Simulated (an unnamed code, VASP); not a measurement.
**SnS2: VASP beside the unnamed code**

Aim: how closely do two programs agree when they are given the same cell, functional and k mesh? The cell is taken from a series of runs on this material, whose earlier steps may have relaxed, scaled, displaced or heated it; both programs get it as it stands.

Calculated with unnamed-code development build; plane waves, with VASP 6.6.1 beside it; HSE06.

**1. Starting point**

The cell holds 3 atoms: 1 Sn and 2 S. Its edges and angles: a = 3.667 Å, b = 3.667 Å, c = 29.100 Å, α = 90.0°, β = 90.0°, γ = 120.0°. Vacuum lies along c.

Coordinates:

```
Sn S
1.0
     3.66688    0.00000    0.00000
    -1.83344    3.17561    0.00000
     0.00000    0.00000   29.10000
Sn S
1 2
Direct
  0.00000 0.00000 0.50000
  0.33333 0.66667 0.55096
  0.66667 0.33333 0.44904
```

**2. VASP: single point, HSE06**

A single point takes one fixed geometry, so differences don't come from the geometry; what else differs is listed under the comparison.

Lines of VASP's logs that name or quote its potential files are left out.

The run reads the wave functions of an earlier VASP run, which isn't shown here.

Contents of INCAR:

```
SYSTEM = SnS2
PREC = Accurate
ENCUT = 400
EDIFF = 1E-06
NELM = 100
ISMEAR = 0
SIGMA = 0.01
LREAL = .FALSE.
ALGO = Normal
LHFCALC = .TRUE.
AEXX = 0.25
GGA = PE
HFSCREEN = 0.208
LASPH = .TRUE.
NBANDS = 19
PRECFOCK = Fast
LORBIT = 11
LWAVE = .FALSE.
LCHARG = .FALSE.
KPAR = 4
NCORE = 2
ISIF = 2
LDIPOL = .TRUE.
IDIPOL = 3
DIPOL = 0.5 0.5 0.5
LVHAR = .TRUE.
```

Contents of POSCAR:

```
SnS2
1.0
    3.6668774034      0.0000000000      0.0000000000
   -1.8334387017      3.1756089839      0.0000000000
    0.0000000000      0.0000000000     29.1000000000
Sn S
1 2
Direct
    0.0000000000      0.0000000000      0.5000000000
    0.3333333333      0.6666666667      0.5509551659
    0.6666666667      0.3333333333      0.4490448341
```

Contents of KPOINTS:

```
Automatic mesh
0
Gamma
6 6 1
0 0 0
```

Potentials, in the order of the species: Sn_d and S (PBE family, release 64).

Run with:

```sh
$ mpirun -np 8 vasp_std
```

Numbers of over 12 decimals in the logs are rounded to 6 here.

Log:

```text
[banner, memory and clock lines left out]
running    8 mpi-ranks, on    1 nodes
 distrk:  each k-point on    2 cores,    4 groups
 distr:  one band on    2 cores,    1 groups

 POSCAR found type information on POSCAR SnS
 POSCAR found :  2 types and       3 ions
 LDA part: xc-table for (Slater+PW92), standard interpolation
 found WAVECAR, reading the header
 POSCAR, INCAR and KPOINTS ok, starting setup
 FFT: planning ... GRIDC
 FFT: planning ... GRID_SOFT
 FFT: planning ... GRID
 reading WAVECAR
 the WAVECAR file was read successfully
 initial charge from wavefunction
 entering main loop
       N       E                     dE             d eps       ncg     rms          rms(c)
DAV:   1    -0.161924545326E+02   -0.16192E+02   -0.50714E-01   346   0.599E+00    0.154E+00
DAV:   2    -0.162014248334E+02   -0.89703E-02   -0.39448E-02   298   0.115E+00    0.102E+00
DAV:   3    -0.162005156645E+02    0.90917E-03   -0.31428E-03   398   0.391E-01    0.656E-01
DAV:   4    -0.162002513150E+02    0.26435E-03   -0.43573E-04   371   0.152E-01    0.380E-01
DAV:   5    -0.162001676589E+02    0.83656E-04   -0.74979E-05   323   0.744E-02    0.215E-01
DAV:   6    -0.162001409735E+02    0.26685E-04   -0.26474E-05   324   0.430E-02    0.118E-01
DAV:   7    -0.162001359424E+02    0.50311E-05   -0.93419E-06   384   0.227E-02    0.673E-02
DAV:   8    -0.162001372580E+02   -0.13156E-05   -0.21164E-06   318   0.114E-02    0.401E-02
DAV:   9    -0.162001398133E+02   -0.25552E-05   -0.94009E-07   307   0.789E-03    0.234E-02
DAV:  10    -0.162001427624E+02   -0.29491E-05   -0.41656E-07   299   0.518E-03    0.137E-02
DAV:  11    -0.162001453377E+02   -0.25753E-05   -0.22850E-07   304   0.374E-03    0.805E-03
DAV:  12    -0.162001475789E+02   -0.22412E-05   -0.13921E-07   299   0.285E-03    0.481E-03
DAV:  13    -0.162001494627E+02   -0.18838E-05   -0.90575E-08   285   0.213E-03    0.298E-03
DAV:  14    -0.162001510498E+02   -0.15871E-05   -0.61456E-08   283   0.163E-03    0.193E-03
DAV:  15    -0.162001523270E+02   -0.12773E-05   -0.42147E-08   277   0.124E-03    0.132E-03
DAV:  16    -0.162001534154E+02   -0.10883E-05   -0.31574E-08   275   0.977E-04    0.966E-04
DAV:  17    -0.162001542804E+02   -0.86508E-06   -0.22825E-08   258   0.755E-04
   1 F= -.16200154E+02 E0= -.16200154E+02  d E =-.277999E-11
```

From OUTCAR (step 2):

```text
ion  position               nearest neighbor table
   1  0.000  0.000  0.500-   2 2.58   3 2.58   2 2.58   3 2.58   3 2.58   2 2.58
   2  0.333  0.667  0.551-   1 2.58   1 2.58   1 2.58
   3  0.667  0.333  0.449-   1 2.58   1 2.58   1 2.58

  LATTYP: Found a hexagonal cell.
 ALAT       =     3.6668774034
 C/A-ratio  =     7.9359075308

 Subroutine GETGRP returns: Found 12 space group operations
 (whereof 12 operations were pure point group operations)

The static configuration has the point symmetry D_3d.

 Found      7 irreducible k-points:

   k-points           NKPTS =      7   k-points in BZ     NKDIM =     36   number of bands    NBANDS=     19

   dimension x,y,z NGX =    24 NGY =   24 NGZ =  192
   dimension x,y,z NGXF=    48 NGYF=   48 NGZF=  384

   ENCUT  =  400.0 eV  29.40 Ry    5.42 a.u.   5.98  5.98 47.45*2*pi/ulx,y,z

   NELECT =      26.0000    total number of electrons

 k-points in reciprocal lattice and weights: Automatic mesh
   0.00000000  0.00000000  0.00000000       0.028
   0.16666667  0.00000000  0.00000000       0.167
   0.33333333  0.00000000  0.00000000       0.167
   0.50000000  0.00000000  0.00000000       0.083
   0.16666667  0.16666667  0.00000000       0.167
   0.33333333  0.16666667  0.00000000       0.333
   0.33333333  0.33333333  0.00000000       0.056

  exchange ACFDT corr.  =         0.00000000  see jH, gK, PRB 81, 115126

 dipolmoment           0.000000      0.000000     -0.000000 electrons x Angstroem

 average (electrostatic) potential at core
       1-104.9586       2 -91.2527       3 -91.2527

 E-fermi :  -5.0604

 k-point     1 :       0.0000    0.0000    0.0000
  band No.  band energies     occupation
    ...
      9      -6.1073      2.00000
     10      -5.6304      2.00000
     11      -5.6304      2.00000
     12      -5.1994      2.00000
     13      -5.1994      2.00000
     14      -1.7448      0.00000
     15      -0.3160      0.00000
     16       1.4285      0.00000
     17       1.4285      0.00000
     18       2.0562      0.00000
    ...

 k-point     2 :       0.1667    0.0000    0.0000
  band No.  band energies     occupation
    ...
      9      -7.3770      2.00000
     10      -6.3312      2.00000
     11      -6.2548      2.00000
     12      -5.9590      2.00000
     13      -5.1047      2.00000
     14      -1.2092      0.00000
     15       0.5772      0.00000
     16       1.5819      0.00000
     17       2.0613      0.00000
     18       2.3436      0.00000
    ...

 k-point     3 :       0.3333    0.0000    0.0000
  band No.  band energies     occupation
    ...
      9      -9.1430      2.00000
     10      -7.3467      2.00000
     11      -7.1884      2.00000
     12      -5.7468      2.00000
     13      -5.2780      2.00000
     14      -2.1598      0.00000
     15       0.8514      0.00000
     16       2.1029      0.00000
     17       2.6906      0.00000
     18       3.0866      0.00000
    ...

  Total       -0.7032161     -0.7032161     -1.2833140      0.0000000      0.0000000      0.0000000
  in kB       -3.3249338     -3.3249338     -6.0677422      0.0000000      0.0000000      0.0000000
  external PRESSURE =      -4.2392033 kB  Pullay stress =       0.0000000 kB

  energy-cutoff  :      400.00
  volume of cell :      338.86
      direct lattice vectors                 reciprocal lattice vectors
     3.666877403  0.000000000  0.000000000     0.272711599  0.157450115  0.000000000
    -1.833438702  3.175608984  0.000000000     0.000000000  0.314900230  0.000000000
     0.000000000  0.000000000 29.100000000     0.000000000  0.000000000  0.034364261

 POSITION                                       TOTAL-FORCE (eV/Angst)
 -----------------------------------------------------------------------------------
      0.00000      0.00000     14.55000         0.000000      0.000000      0.000000
     -0.00000      2.11707     16.03280         0.000000     -0.000000     -0.420224
      1.83344      1.05854     13.06720        -0.000000      0.000000      0.420224
 -----------------------------------------------------------------------------------
    total drift:                                0.000000      0.000000     -0.000002

  FREE ENERGIE OF THE ION-ELECTRON SYSTEM (eV)
  ---------------------------------------------------
  free  energy   TOTEN  =       -16.2001542804 eV

  energy  without entropy=      -16.2001542804  energy(sigma->0) =      -16.20015428

 vacuum level on the upper side and lower side of the slab         2.261         2.261

 total charge
# of ion       s       p       d       tot
------------------------------------------
    1        0.997   1.036  10.151  12.185
    2        1.357   2.348   0.000   3.704
    3        1.357   2.348   0.000   3.704
--------------------------------------------------
tot          3.711   5.732  10.151  19.593

[... 3 further parts left out ...]
```

The k-mesh is coarse for exact exchange; levels may shift by about 0.1 eV on a finer one.

(Part 1 of 2 ends here.)

[Lines on the potential files, build, host, timing and source positions are cut from VASP's logs without a mark.]

[Logs are printed without paths, hosts, clocks, repeated set-up lines and the standing remarks that a program may print on its own settings, such as how far it seeks lower states.]

[Hosts, paths, dates, database ids (printed as entryN), source tags and the programs' standing remarks are cut or masked in the printed files.]

[VASP runs that did not converge can be left out without a line of their own.]
